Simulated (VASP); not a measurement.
# AgBi (P1) in VASP: density of states with PBEsol

Aim: the density of states of AgBi with PBEsol.

Program: VASP 6.6.1. These are calculated values, not measurements. Logs are shortened: lines on timing, memory, paths and dates and some standing lists are left out, and cuts for length are marked.

### Step 1. The structure

The typed cell holds 2 atoms: a = 4.264 Å, b = 4.309 Å, c = 4.236 Å, α = 61.57°, β = 60.27°, γ = 60.45°.

The cell was built by a generator and needn't be a form met in nature.

### Step 2. Density of states, PBEsol

File POSCAR:

```
AgBi
1.0
   -0.0138596100      3.0066950200      3.0238345800
    3.0159643100     -0.0668824000      3.0768563800
    2.9732403800      3.0169929000     -0.0241574800
Ag Bi
1 1
Direct
    0.9419180000      0.9489130000      0.0397500000
    0.5162780000      0.5140800000      0.4996730000
```

File INCAR.step1:

```
SYSTEM = AgBi
PREC     = Accurate       ! precision mode
ENCUT    = 520            ! plane-wave cutoff, eV
EDIFF    = 1E-6           ! SCF threshold, eV
ISMEAR   = -1             ! smearing method
SIGMA    = 0.1            ! smearing width, eV
LREAL    = .FALSE.        ! projectors in reciprocal space
LASPH    = .TRUE.         ! aspherical terms in the spheres
NELM     = 100            ! most SCF steps
ALGO     = Normal         ! electronic algorithm
ISIF     = 2              ! what is computed and relaxed
LWAVE    = .FALSE.        ! write WAVECAR
LCHARG   = .TRUE.         ! write CHGCAR
LMAXMIX  = 4              ! l up to which the mixer works
GGA      = PS             ! functional
NBANDS   = 20             ! bands
```

File KPOINTS.step1:

```
Automatic mesh
0
Gamma
  5 5 5
  0.5 0 0.5
```

File INCAR.step2:

```
SYSTEM = AgBi
PREC     = Accurate       ! precision mode
ENCUT    = 520            ! plane-wave cutoff, eV
EDIFF    = 1E-6           ! SCF threshold, eV
ISMEAR   = -5             ! smearing method
SIGMA    = 0.1            ! smearing width, eV
LREAL    = .FALSE.        ! projectors in reciprocal space
LASPH    = .TRUE.         ! aspherical terms in the spheres
NELM     = 100            ! most SCF steps
ALGO     = Normal         ! electronic algorithm
ISIF     = 2              ! what is computed and relaxed
LWAVE    = .FALSE.        ! write WAVECAR
LCHARG   = .FALSE.        ! write CHGCAR
LMAXMIX  = 4              ! l up to which the mixer works
GGA      = PS             ! functional
LORBIT   = 11             ! projections on sites
NEDOS    = 1001           ! points of the DOS
ICHARG   = 11             ! starting density
```

File KPOINTS.step2:

```
Automatic mesh
0
G
  8 8 8
  0 0 0
```

Potentials or basis: VASP PAW PBE potentials, release 64 (Ag, Bi_d).

On the command line:

```sh
cat potpaw_PBE.64/Ag/POTCAR potpaw_PBE.64/Bi_d/POTCAR > POTCAR
cp INCAR.step1 INCAR
cp KPOINTS.step1 KPOINTS
mpirun -np 1 vasp_std > vasp.out
cp INCAR.step2 INCAR
cp KPOINTS.step2 KPOINTS
mpirun -np 1 vasp_std > vasp.out
```

OUTCAR:

```text
SYSTEM = AgBi
   PREC = Accurate
   ENCUT = 520
   EDIFF = 1E-6
   ISMEAR = -5
   LREAL = .FALSE.
   LASPH = .TRUE.
   NELM = 100
   ISIF = 2
   GGA = PS
   LORBIT = 11
   ICHARG = 11

 ion  position               nearest neighbor table
   1  0.942  0.949  0.040-   2 2.64   2 2.96   2 2.99   2 3.11   2 3.17   2 3.49
   2  0.516  0.514  0.500-   1 2.64   1 2.96   1 2.99   1 3.11   1 3.17   1 3.49

  LATTYP: Found a triclinic cell.
 ALAT       =     7.4061618324
 B/A-ratio  =     0.5762342554
 C/A-ratio  =     1.7276706561
 COS(alpha) =     0.0020520059
 COS(beta)  =     0.4783719286
 COS(gamma) =     0.8681637235

  Lattice vectors:

 A1 = (   3.0009596000,  -2.9963971400,  -6.0718266400)
 A2 = (   2.9870999900,   0.0102978800,  -3.0479920600)
 A3 = (  -2.9027972300, -12.1142582400,  -2.9224978200)

Analysis of symmetry for initial positions (statically):
=====================================================================
 Subroutine PRICEL returns:
 Original cell was already a primitive cell.

 Routine SETGRP: Setting up the symmetry group for a
 triclinic supercell.

 Subroutine GETGRP returns: Found  1 space group operations
 (whereof  1 operations were pure point group operations)
 out of a pool of  2 trial point group operations.

The static configuration has the point symmetry C_1 .

Analysis of symmetry for dynamics (positions and initial velocities):
=====================================================================
 Subroutine PRICEL returns:
 Original cell was already a primitive cell.

 Routine SETGRP: Setting up the symmetry group for a
 triclinic supercell.

 Subroutine GETGRP returns: Found  1 space group operations
 (whereof  1 operations were pure point group operations)
 out of a pool of  2 trial point group operations.

The dynamic configuration has the point symmetry C_1 .

 Subroutine INISYM returns: Found  1 space group operations
 (whereof  1 operations are pure point group operations),
 and found     1 'primitive' translations

----------------------------------------------------------------------------------------

                                     Primitive cell

  volume of cell :      55.9693

  direct lattice vectors                    reciprocal lattice vectors
    -0.013859610  3.006695020  3.023834580    -0.165827423  0.164752790  0.166126913
     3.015964310 -0.066882400  3.076856380     0.164295930 -0.160628393  0.160470969
     2.973240380  3.016992900 -0.024157480     0.168903610  0.163704527 -0.162002462

  length of vectors
[... 91 lines left out ...]
   ISYM   =      2    0-nonsym 1-usesym 2-fastsym
   POTIM  = 0.5000    time-step for ionic-motion
   TEBEG  =    0.0;   TEEND  =   0.0 temperature during run
   PSTRESS=    0.0 pullay stress
   NELECT =      26.0000    total number of electrons
   NUPDOWN=      -1.0000    fix difference up-down
   EMIN   =  10.00;   EMAX   =-10.00  energy-range for DOS
   EFERMI =   0.00;   METHOD = LEGACY
   ISMEAR =    -5;   SIGMA  =   0.10  broadening in eV -4-tet -1-fermi 0-gaus
   EFERMI_NEDOS =   21; number of points for ismear=-14 and -15
   IALGO  =     38    algorithm
   IMIX   =      4    mixing-type and parameters
     AMIX     =   0.40;   BMIX     =  1.00
     AMIX_MAG =   1.60;   BMIX_MAG =  1.00
  volume/ion in A,a.u.               =      27.98       188.85
  Fermi-wavevector in a.u.,A,eV,Ry     =   1.267893  2.395971 21.872097  1.607554
  Thomas-Fermi vector in A             =   2.401017
   LORBIT       =     11    0 simple, 1 ext, 2 COOP (PROOUT), +10 PAW based schemes
   GGA     = PS    functional components
   LHFCALC =     F    Hartree Fock is set to
   AEXX    =    0.0000 exact exchange contribution
   IVDW    =     0    specifies the selected vdW correction
   LEPSILON=     F    determine dielectric tensor
   LRPA    =     F    only Hartree local field effects (RPA)
 non-spin polarized calculation
 Fermi weights with tetrahedron method with Bloechl corrections
  energy-cutoff  :      520.00
  volume of cell :       55.97
 maximum number of plane-waves:      1524

 number of electron      25.9999999 magnetization

 Free energy of the ion-electron system (eV)
  ---------------------------------------------------
  ext. energy  EPLUGINS =         0.00000000
  ---------------------------------------------------
  free energy    TOTEN  =        -6.88941688 eV

  energy without entropy =       -6.88941688  energy(sigma->0) =       -6.88941688

 E-fermi :   6.0548     XC(G=0): -10.2857

 val. band max:        6.2044512397   @ k =   0.0000  -0.3750   0.3750
 cond. band min:       6.0137669965   @ k =  -0.2500   0.3750   0.1250
 fundamental gap:     -0.1906842431
 Fermi energy:         6.0547599191

 k-point     1 :       0.0000    0.0000    0.0000
  band No.  band energies     occupation
      1     -16.6162      2.00000
      2     -16.5876      2.00000
      3     -16.5776      2.00000
      4     -16.5750      2.00000
      5     -16.5704      2.00000
      6      -5.7381      2.00000
[... 457 lines left out ...]
      4     -16.5619      2.00000
      5     -16.5587      2.00000
      6      -4.9075      2.00000
[... 9 lines left out ...]
     16      11.9594      0.00000
     17      14.2274      0.00000

 [... further k-points ...]

------------------------ aborting loop because EDIFF is reached ----------------------------------------

  FORCE on cell =-STRESS in cart. coord.  units (eV):
  Direction    XX          YY          ZZ          XY          YZ          ZX
  --------------------------------------------------------------------------------------
  -------------------------------------------------------------------------------------
  Total       -1.8338800     -2.0489904      0.7403986     -0.0370322     -0.2694724     -0.1470631
  in kB      -52.4966925    -58.6544472     21.1946682     -1.0600853     -7.7139225     -4.2098307
  external PRESSURE =     -29.9854905 kB  Pullay stress =       0.0000000 kB

 VOLUME and BASIS-vectors are now :
 -----------------------------------------------------------------------------
  energy-cutoff  :      520.00
  volume of cell :       55.97
      direct lattice vectors                 reciprocal lattice vectors
    -0.013859610  3.006695020  3.023834580    -0.165827423  0.164752790  0.166126913
     3.015964310 -0.066882400  3.076856380     0.164295930 -0.160628393  0.160470969
     2.973240380  3.016992900 -0.024157480     0.168903610  0.163704527 -0.162002462

 POSITION                                       TOTAL-FORCE (eV/Angst)
 -----------------------------------------------------------------------------------
      2.96702      2.88852      5.76691         0.129311      0.071978      1.275874
      3.02894      3.02542      3.13082        -0.129311     -0.071978     -1.275874
 -----------------------------------------------------------------------------------
    total drift:                                0.000276      0.000411      0.002387

  FREE ENERGIE OF THE ION-ELECTRON SYSTEM (eV)
  ---------------------------------------------------
  free  energy   TOTEN  =        -6.8894168833 eV

  energy  without entropy=       -6.8894168833  energy(sigma->0) =       -6.88941688

 total charge

# of ion       s       p       d       tot
------------------------------------------
    1        0.454   0.244   9.148   9.846
    2        1.518   1.306   9.920  12.743
--------------------------------------------------
tot          1.972   1.549  19.068  22.589
```

OUTCAR.step1:

```text
SYSTEM = AgBi
   PREC = Accurate
   ENCUT = 520
   EDIFF = 1E-6
   ISMEAR = -1
   LREAL = .FALSE.
[... 779 lines left out ...]
      2.96702      2.88852      5.76691         0.125078      0.061519      1.280575
      3.02894      3.02542      3.13082        -0.125078     -0.061519     -1.280575
 -----------------------------------------------------------------------------------
    total drift:                               -0.000056     -0.000264     -0.000761

  FREE ENERGIE OF THE ION-ELECTRON SYSTEM (eV)
  ---------------------------------------------------
  free  energy   TOTEN  =        -6.8901721156 eV

  energy  without entropy=       -6.8416140178  energy(sigma->0) =       -6.86589307
```

Wall time 1.7 min (1 thread of Intel Xeon Platinum 8259CL at 2.50GHz (Skylake/Cascade Lake), shared host); peak memory 0.38 GiB.

Results:

```yaml
Valence_electrons_inside_the_program's_atomic_spheres: Ag 9.85; Bi 12.74
```

States per cell in windows of 0.5 eV (zero at the Fermi level; states under -8 eV left out):
```tsv
from (eV)	total	Ag1_d	Bi2_p	Ag1_p	Ag1_s	Bi2_d	Bi2_s
-8.0	0.00	0.00	0.00	0.00	0.00	0.00	0.00
-7.5	0.00	0.00	0.00	0.00	0.00	0.00	0.00
-7.0	0.00	0.00	0.00	0.00	0.00	0.00	0.00
-6.5	0.00	0.00	0.00	0.00	0.00	0.00	0.00
-6.0	0.00	0.00	0.00	0.00	0.00	0.00	0.00
-5.5	1.51	1.01	0.13	0.01	0.05	0.00	0.00
-5.0	4.50	3.69	0.18	0.02	0.02	0.02	0.01
-4.5	4.18	3.83	0.02	0.00	0.00	0.01	0.02
-4.0	0.05	0.04	0.00	0.00	0.00	0.00	0.00
-3.5	0.84	0.25	0.14	0.02	0.12	0.00	0.02
-3.0	0.68	0.17	0.12	0.02	0.09	0.00	0.03
-2.5	0.34	0.06	0.07	0.01	0.04	0.00	0.02
-2.0	0.46	0.06	0.12	0.03	0.04	0.00	0.02
-1.5	0.45	0.05	0.13	0.03	0.03	0.00	0.01
-1.0	0.58	0.06	0.18	0.04	0.02	0.00	0.01
-0.5	0.65	0.07	0.22	0.05	0.02	0.01	0.01
0.0	0.57	0.06	0.21	0.04	0.01	0.00	0.01
0.5	0.61	0.06	0.24	0.04	0.01	0.00	0.01
1.0	0.61	0.06	0.25	0.03	0.02	0.01	0.01
1.5	0.33	0.03	0.13	0.02	0.02	0.00	0.00
2.0	0.14	0.00	0.02	0.01	0.03	0.01	0.00
2.5	0.20	0.01	0.02	0.02	0.04	0.01	0.01
3.0	0.34	0.01	0.05	0.04	0.06	0.02	0.01
3.5	0.67	0.02	0.08	0.08	0.09	0.03	0.03
4.0	0.50	0.01	0.06	0.06	0.06	0.02	0.03
4.5	0.03	0.00	0.00	0.00	0.00	0.00	0.00
5.0	0.50	0.03	0.06	0.05	0.02	0.03	0.02
5.5	0.87	0.05	0.09	0.10	0.03	0.06	0.02
6.0	0.80	0.04	0.09	0.10	0.03	0.06	0.02
6.5	0.56	0.03	0.06	0.07	0.02	0.04	0.01
7.0	0.44	0.02	0.06	0.05	0.01	0.03	0.01
7.5	0.50	0.03	0.07	0.05	0.01	0.04	0.01
```

Caveat: the k mesh is coarse (spacing up to 0.36 Å⁻¹), so the values aren't converged; the PAW data sets were made with another functional, which shifts forces and pressure a little; spin-orbit coupling is left out, which moves the levels of the heavy elements; tetrahedron occupations give inexact forces and stress in metals.
